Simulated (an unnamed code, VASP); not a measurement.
# SnO2: VASP beside the unnamed code, part 2 of 3

Wanted: the spread between two codes on one cell, functional and k mesh. The cell is taken from a series of runs on this material, whose earlier steps may have relaxed, scaled, displaced or heated it; both programs get it as it stands.

VASP 6.6.1 and the unnamed code.

So far: Set-up; VASP: zone-centre phonons, PBE, pair 1.

**3. The unnamed code: zone-centre phonons, PBE, pair 1**

Level of this step: the unnamed code beside VASP: Kohn-Sham DFT, plane waves, PBE (unnamed code).

The unnamed code runs on its PAW soft_1 files.

The same cell, functional and mesh now go to the unnamed code, which takes its cutoff from its data sets.

The input, input.yaml:

```yaml
crystal:
  lattice:
    - [3.1627314711, 0.0, 0.0]
    - [-1.5813657355, 2.7949038768, 0.0]
    - [0.0, 0.0, 28.308]
  atoms:
    - { symbol: Sn, position: [0.0, 0.0, 0.3532570298] }
    - { symbol: O, position: [0.3330668555, 0.6661337111, 0.3895096912] }
    - { symbol: O, position: [0.6669331445, 0.3338662889, 0.3170043684] }
  periodic: [true, true, false]
kpoints:
  mp_grid: { grid: [9, 9, 1] }
hamiltonian:
  xc: pbe
  pseudopotentials: { kind: paw, paw: { folder: soft_1 } }
scf:
  occupations: { method: fixed }
output:
  eigenvalues: true
phonons:
  method: dfpt
```

The run is started by

```
$ dft run input.yaml --threads 4 --pin off --max-ram 16384MiB --backend cpu --events-out ev --progress --plain --runs-dir out
```

Numbers of over 12 decimals in the logs are rounded to 6 here.

Output:

```text
Warning: crystal.symmetry: narrowed to the stabiliser of the run's FFT grids — unitary ops 4 → 2. A phonons.method: dfpt run fills in the rows of the dynamical matrix that it does not solve by its symmetry operations, which is exact only for operations that map its FFT grids onto themselves: filled in by any other, the frequencies could depend on the order in which like atoms are typed, or, by more than the grids' own error, on where the crystal sits among the grids' points. Excluded: 2 operations. The run can therefore solve more perturbations, solve them on more k-points, or both, and cost more. [rest of the remark cut]
Engine: dft, aarch64-unknown-linux-gnu
Pseudopotentials: kind: paw
Pseudopotential: Sn, paw, valence charge 14, recommended cutoff 420 eV (normal), soft_1/Sn.paw
Pseudopotential: O, paw, valence charge 6, recommended cutoff 420 eV (normal), soft_1/O.paw
Functional definition: PBE
  parameter kappa = 0.804
  parameter beta = 0.066725
  exchange = pbe_x(kappa = kappa, mu = beta*pi^2/3)
  correlation = pbe_c(beta = beta)
Crystal: 3 atoms, lattice volume = 250.229 Å³
Basis set: ecut = 420 eV, 4927 PW (Γ), exchange–correlation on 48×48×384 points (8 copies of the dense FFT grid, shifted against one another)
Bands: 17, of which v1, the nominal top of the filled ones, is band 13 counted from 1 (12 counted from 0)
Symmetry: 4 space group operations
k-points: 25 of 81 (irreducible under 2 space group operations, time reversal used)
Non-local potential: Sn, projectors of the file, l = 0: 2, l = 1: 2, l = 2: 2, l = 3: 1
Non-local potential: O, projectors of the file, l = 0: 2, l = 1: 2, l = 2: 1
PAW form: soft (Blöchl's): semilocal exchange-correlation on the pseudo side does not see the compensation charge
PAW one-centre angular grid: Sn, 590 points (default); XC on 64 Gauss nodes
PAW one-centre angular grid: O, 110 points (default); XC on 64 Gauss nodes
Initial density: superposition of atomic densities (neutral atoms: chi_scale 0, normalization atom)
Initial wavefunctions: pseudopotential atomic-orbital guess
Functional: x = pbe(κ = 0.804, μ = 0.219515), c = pbe(β = 0.066725)
SCF iter   1: F=—  HF=-7161.517975 eV  |F-HF|=—  |Δ(HF+E_count)|=         —  Δρ=6.30e-2  dr2=1.05e1  ethr=3.10e-3  ⟨swp⟩=7.4  Hψ=2622  notcnv=0  defer=42
preconditioner: auto → none  [insulator: Δε(μ)=4.478 eV  Ē_g=19.375 eV  n_scr=16 (ndim 8)  ℏωp=12.0 eV  f_vac=0.805  ε∞_Penn≈1.4]
SCF iter   2: F=—  HF=-7159.483643 eV  |F-HF|=—  |Δ(HF+E_count)|=    2.03e0  Δρ=4.50e-2  dr2=3.17e0  ethr=3.10e-3  ⟨swp⟩=5.7  Hψ=1646  notcnv=0  defer=49
SCF iter   3: F=—  HF=-7158.608309 eV  |F-HF|=—  |Δ(HF+E_count)|=   8.75e-1  Δρ=9.84e-3  dr2=1.13e-1  ethr=3.10e-3  ⟨swp⟩=4.9  Hψ=1361  notcnv=0  defer=42
SCF iter   4: F=—  HF=-7158.600461 eV  |F-HF|=—  |Δ(HF+E_count)|=   7.85e-3  Δρ=1.09e-3  dr2=3.19e-3  ethr=4.34e-4  ⟨swp⟩=3.6  Hψ=915  notcnv=0  defer=50
SCF iter   5: F=—  HF=-7158.599175 eV  |F-HF|=—  |Δ(HF+E_count)|=   1.29e-3  Δρ=3.70e-4  dr2=1.45e-4  ethr=1.23e-5  ⟨swp⟩=4.5  Hψ=1130  notcnv=0  defer=50
SCF iter   6: F=—  HF=-7158.599146 eV  |F-HF|=—  |Δ(HF+E_count)|=   2.90e-5  Δρ=1.45e-4  dr2=2.46e-5  ethr=5.58e-7  ⟨swp⟩=3.3  Hψ=996  notcnv=0  defer=50
SCF iter   7: F=—  HF=-7158.599144 eV  |F-HF|=—  |Δ(HF+E_count)|=   1.50e-6  Δρ=2.92e-5  dr2=1.13e-6  ethr=9.45e-8  ⟨swp⟩=3.1  Hψ=789  notcnv=0  defer=50
SCF iter   8: F=—  HF=-7158.599146 eV  |F-HF|=—  |Δ(HF+E_count)|=   2.17e-6  Δρ=3.67e-6  dr2=1.69e-8  ethr=4.33e-9  ⟨swp⟩=2.7  Hψ=834  notcnv=0  defer=50
SCF iter   9: F=—  HF=-7158.599146 eV  |F-HF|=—  |Δ(HF+E_count)|=   3.50e-9  Δρ=4.05e-7  dr2=2.13e-10  ethr=6.51e-11  ⟨swp⟩=3.8  Hψ=1056  notcnv=0  defer=50
SCF iter  10: F=-7158.599146 eV  HF=-7158.599146 eV  |F-HF|=3.27e-11  |Δ(HF+E_count)|=  1.42e-10  Δρ=3.54e-8  dr2=2.34e-12  ethr=1.00e-12  ⟨swp⟩=25.4  Hψ=5200  notcnv=0
SCF 1 converged in 10 iterations: F = -7158.599146 eV  dr2 = 2.34e-12
  greatest PAW one-centre occupation: 0.996 electrons in one spin orbital (limit 2), on the Sn atom at site 0 (counted from 0), in its partial waves of l = 2
DFPT response loops at Γ: preconditioner auto → none (the input reference at scf.mixing.eps_inf says where Resta's filter doesn't serve); β = 0.50; Broyden in place of MSR1
SCF converged after 10 iterations
Free energy (F): -7158.599146 eV
Harris-Foulkes:  -7158.599146 eV  (|F-HF|=3.27e-11)
Internal energy: -7158.599146 eV  (E = F + TS)
E sigma→0 (E₀):  -7158.599146 eV
Fermi energy:    -8.416832 eV
--- Per-component energies (eV) ---
  E_band       = -505.907268
  E_kinetic    = 506.407072
  E_local      = -43762.915895  (includes V_loc(G=0)·N_el)
  E_nonlocal   = 249.849931
  E_hartree    = 21588.820976
  E_xc         = -267.918452
  E_vxc        = -261.832694  (∫ρ·V_xc dr)
  E_paw        = -4698.504303  (= ΣΔE_a)
  E_vpaw       = -415.059590  (= ΣTr[D̂ρ^β])
  E_aug_tail   = 0.001831  (compensation charges beyond the density's cutoff)
  E_ewald      = 19225.659693
  E_smearing   = -0.000000  (= −TS)
  E_closure    = 0.000000  (closes the sum)
  Σ components = -7158.599146   (vs F -7158.599146, Δ=0.00e0)
--- Band table (eV; the first three rows and the last of 25) ---
  k-point 0: bands = [... 9 lower, -9.4958, -9.0955, -9.0177, -8.9719, -5.6297, -2.5383, -0.2144, -0.2141]
  k-point 1: bands = [... 9 lower, -9.7760, -9.3934, -8.9030, -8.7395, -5.0529, -2.0810, -0.0324, 0.0317]
  k-point 2: bands = [... 9 lower, -10.2919, -9.6689, -8.7878, -8.6099, -3.9316, -1.2133, 0.3837, 0.7719]
  k-point 24: bands = [... 9 lower, -11.3171, -10.0051, -8.9638, -8.4362, -2.5865, 0.3994, 0.5874, 2.5470]
--- Phonons (Γ-DFPT): 9 representative perturbations + reference, on 25 of 81 k-points (Σ response iterations 40) ---
  ASR residual: 9.242e-5 → 0.000e0 eV/Å²; symmetrization residual: 7.551e-6 eV/Å²
  The last average, over the group as it would stand without the narrowing to the FFT grids, took up to 1.281e-6 eV/Å² of the zone centre's force constants
  ASR residual per site (eV/Å²): 9.24e-5 3.15e-5 2.89e-5
  Γ frequencies (cm⁻¹): 0.00 0.00 0.00 380.62 401.75 427.03 437.18 483.42 538.45
  non-analytic LO–TO correction: not included (Born effective charges unavailable; polar crystals: no LO–TO splitting at Γ)
```

It took 28 s on 4 threads of Arm Neoverse V2, shared host; peak memory 0.79 GiB.

Reading the cycles: dr2 is the Hartree energy of the density residual (eV), the measure of convergence; HF is the Harris–Foulkes estimate of the energy, which meets the free energy F at convergence.

**4. Comparison**

Known differences besides the potentials themselves: fixed occupations in the unnamed code, narrow Gaussian smearing in VASP; the unnamed code cuts the interaction across the vacuum, VASP repeats the sheet without a dipole correction; the cutoff is 420 eV in the unnamed code and 600 eV in VASP. Total energies have different zeros and are not compared.

Compared:

| quantity | unnamed code | VASP | difference |
| --- | --- | --- | --- |
| optical mode 1 (cm⁻¹) | 380.6 | 385.7 | -1.32 % |
| optical mode 2 (cm⁻¹) | 401.8 | 406.9 | -1.26 % |
| optical mode 3 (cm⁻¹) | 427.0 | 430.5 | -0.80 % |
| optical mode 4 (cm⁻¹) | 437.2 | 440.8 | -0.81 % |
| optical mode 5 (cm⁻¹) | 483.4 | 484.3 | -0.18 % |
| optical mode 6 (cm⁻¹) | 538.5 | 536.4 | +0.39 % |

Modes are paired by rising frequency, not by their patterns, so a pair may set unlike modes beside each other; they are those without the splitting of longitudinal modes. Where the cell holds vacuum, a pressure given here is an average over it and none of the material.

**5. VASP: zone-centre phonons, PBE, pair 2**

Second derivatives magnify differences that forces hide, and they need a tight electronic threshold.

The input, INCAR:

```
SYSTEM = SnO2
PREC = Accurate
ENCUT = 600
EDIFF = 1E-08
NELM = 120
ISMEAR = 0
SIGMA = 0.01
LREAL = .FALSE.
ALGO = Normal
GGA = PE
NBANDS = 19
LORBIT = 11
LWAVE = .FALSE.
LCHARG = .FALSE.
ISIF = 2
IBRION = 8
LASPH = .TRUE.
GGA_COMPAT = .FALSE.
EFERMI = MIDGAP
NELMDL = -8
KPAR = 2
```

The input, POSCAR:

```
SnO2
1.0
    3.2272770113      0.0000000000      0.0000000000
   -1.6136385057      2.7390057992      0.0000000000
    0.0000000000      0.0000000000     28.3080000000
Sn O
1 2
Direct
    0.0000000000      0.0000000000      0.3532570298
    0.3337012516      0.6674025031      0.3895092892
    0.6662987484      0.3325974969      0.3170047704
```

The input, KPOINTS:

```
Automatic mesh
0
Gamma
9 9 1
0 0 0
```

The projector-augmented-wave data sets are Sn_d and O (PBE family, release 64).

The run is started by

```
$ mpirun -np 2 vasp_std
```

Output:

```text
[... set-up lines as in an earlier step ...]
 entering main loop
       N       E                     dE             d eps       ncg     rms          rms(c)
DAV:   1     0.260258107059E+03    0.26026E+03   -0.12244E+04  1054   0.124E+03
DAV:   2     0.185354173746E+02   -0.24172E+03   -0.23334E+03  1305   0.284E+02
DAV:   3    -0.202793022589E+02   -0.38815E+02   -0.38636E+02  1305   0.138E+02
DAV:   4    -0.211319151111E+02   -0.85261E+00   -0.85222E+00  1295   0.245E+01
[...]
DAV:  25    -0.181686055417E+02   -0.11363E-06   -0.71213E-10  1020   0.163E-04    0.124E-05
DAV:  26    -0.181686055655E+02   -0.23740E-07    0.57864E-11  1137   0.773E-05    0.120E-05
DAV:  27    -0.181686055719E+02   -0.64092E-08    0.95307E-11   896   0.633E-05
   1 F= -.18168606E+02 E0= -.18168606E+02  d E =0.000000E+00
 Linear response reoptimize wavefunctions to high precision
DAV:   1    -0.181686055784E+02   -0.65647E-08    0.92446E-11   944   0.463E-05
DAV:   2    -0.181686055784E+02    0.32742E-10    0.10746E-10  1037   0.157E-05
 Linear response DOF=           6
 Linear response progress:
[...]
RMM:  14    -0.358941326460E+00   -0.26678E-07    0.58360E-08  1983   0.684E-05    0.175E-06
RMM:  15    -0.358941304007E+00    0.22453E-07    0.12723E-08  1948   0.676E-05    0.101E-06
RMM:  16    -0.358941307180E+00   -0.31727E-08    0.90844E-09  1841   0.642E-05    0.397E-07
 first order change of Fermi-energy   0.17625E+00
 force on displaced ion       2 direction 2 :   0.000  -9.566  -0.360
 Linear response progress:
  Degree of freedom:   6/  6
       N       E                     dE             d eps       ncg     rms          rms(c)
RMM:   1    -0.410105630804E+00   -0.41011E+00    0.21619E-01  2005   0.420E+00
RMM:   2    -0.397377135357E+00    0.12728E-01   -0.13997E-02  1688   0.101E+00    0.194E-01
RMM:   3    -0.398236154251E+00   -0.85902E-03   -0.22739E-03  1836   0.323E-01    0.824E-02
RMM:   4    -0.398886264284E+00   -0.65011E-03   -0.33996E-04  1819   0.131E-01    0.392E-02
[...]
RMM:  19    -0.399037156716E+00    0.38102E-07   -0.59995E-08  2002   0.806E-05    0.182E-06
RMM:  20    -0.399037132452E+00    0.24264E-07    0.72593E-08  1995   0.689E-05    0.147E-06
RMM:  21    -0.399037133476E+00   -0.10241E-08   -0.91167E-09  1983   0.633E-05    0.779E-07
 first order change of Fermi-energy  -0.18922E+01
 force on displaced ion       2 direction 3 :   0.000  -0.365 -13.542
 Linear response finished
```

Hardware: 2 MPI ranks of AMD EPYC 7R43 (Zen 3), shared host.

OUTCAR, selected parts (step 5):

```text
  Total        0.6004425      1.6637017      0.0327765     -0.0000000      0.0081478     -0.0000000
  in kB        3.8445335     10.6524048      0.2098625     -0.0000000      0.0521692     -0.0000000
  external PRESSURE =       4.9022669 kB  Pullay stress =       0.0000000 kB

 POSITION                                       TOTAL-FORCE (eV/Angst)
 -----------------------------------------------------------------------------------
      0.00000      0.00000     10.00000         0.000000     -0.000000      0.000000
      0.00000      1.82802     11.02623        -0.000000      0.003971      0.057999
      1.61364      0.91099      8.97377         0.000000     -0.003971     -0.057999
 -----------------------------------------------------------------------------------
    total drift:                               -0.000000     -0.000000      0.000073

[... 1 part as in an earlier step ...]

[... 1 further part left out ...]
```

**6. The unnamed code: zone-centre phonons, PBE, pair 2**

The same cell, functional and mesh now go to the unnamed code, which takes its cutoff from its data sets.

The cell is taken from a series of runs on this material, whose earlier steps may have relaxed, scaled, displaced or heated it; both programs get it as it stands.

input.yaml, the sections that differ from step 3:

```yaml
crystal:
  lattice:
    - [3.2272770113, 0.0, 0.0]
    - [-1.6136385057, 2.7390057992, 0.0]
    - [0.0, 0.0, 28.308]
  atoms:
    - { symbol: Sn, position: [0.0, 0.0, 0.3532570298] }
    - { symbol: O, position: [0.3337012516, 0.6674025031, 0.3895092892] }
    - { symbol: O, position: [0.6662987484, 0.3325974969, 0.3170047704] }
  periodic: [true, true, false]
# kpoints, hamiltonian, scf, output, phonons: as in step 3
```

The run is started by

```
$ dft run input.yaml --threads 4 --pin off --max-ram 16384MiB --backend cpu --events-out ev --progress --plain --runs-dir out
```

Output:

```text
[...]
Crystal: 3 atoms, lattice volume = 250.229 Å³
Basis set: ecut = 420 eV, 4907 PW (Γ), exchange–correlation on 48×48×384 points (8 copies of the dense FFT grid, shifted against one another)
Bands: 17, of which v1, the nominal top of the filled ones, is band 13 counted from 1 (12 counted from 0)
Symmetry: 4 space group operations
[...]
k-point 2: bands = [... 9 lower, -10.4215, -9.6516, -8.8729, -8.5999, -3.9177, -1.3106, 0.4422, 0.8049]
  k-point 24: bands = [... 9 lower, -11.2583, -10.0600, -8.9719, -8.4103, -2.5398, 0.4749, 0.7511, 2.4715]
[...]
ASR residual: 1.824e-4 → 0.000e0 eV/Å²; symmetrization residual: 8.620e-6 eV/Å²
[...]
ASR residual per site (eV/Å²): 1.82e-4 2.26e-5 3.09e-5
  Γ frequencies (cm⁻¹): 0.00 0.00 0.00 381.32 400.94 426.90 437.28 483.47 538.55
[...]
[key lines of the parts left out:]
SCF converged after 10 iterations
Free energy (F): -7158.599223 eV
Fermi energy:    -8.410327 eV
```

Run time: 27 s. Hardware: 4 threads of Arm Neoverse V2, shared host; peak memory 0.79 GiB.

**7. Comparison**

Both answers:

```csv
quantity,unnamed code,VASP,difference
optical mode 1 (cm⁻¹),381.3,386.4,-1.32 %
optical mode 2 (cm⁻¹),400.9,406.0,-1.24 %
optical mode 3 (cm⁻¹),426.9,430.2,-0.76 %
optical mode 4 (cm⁻¹),437.3,440.8,-0.79 %
optical mode 5 (cm⁻¹),483.5,484.4,-0.19 %
optical mode 6 (cm⁻¹),538.5,536.5,+0.37 %
```

Modes are paired by rising frequency, not by their patterns, so a pair may set unlike modes beside each other; they are those without the splitting of longitudinal modes. Where the cell holds vacuum, a pressure given here is an average over it and none of the material.

(Part 2 of 3 ends here.)

[Lines on the potential files, build, host, timing and source positions are cut from VASP's logs without a mark.]

[Logs are printed without paths, hosts, clocks, repeated set-up lines and the standing remarks that a program may print on its own settings, such as how far it seeks lower states.]

[Hosts, paths, dates, database ids (printed as entryN), source tags and the programs' standing remarks are cut or masked in the printed files.]

[VASP runs that did not converge can be left out without a line of their own.]
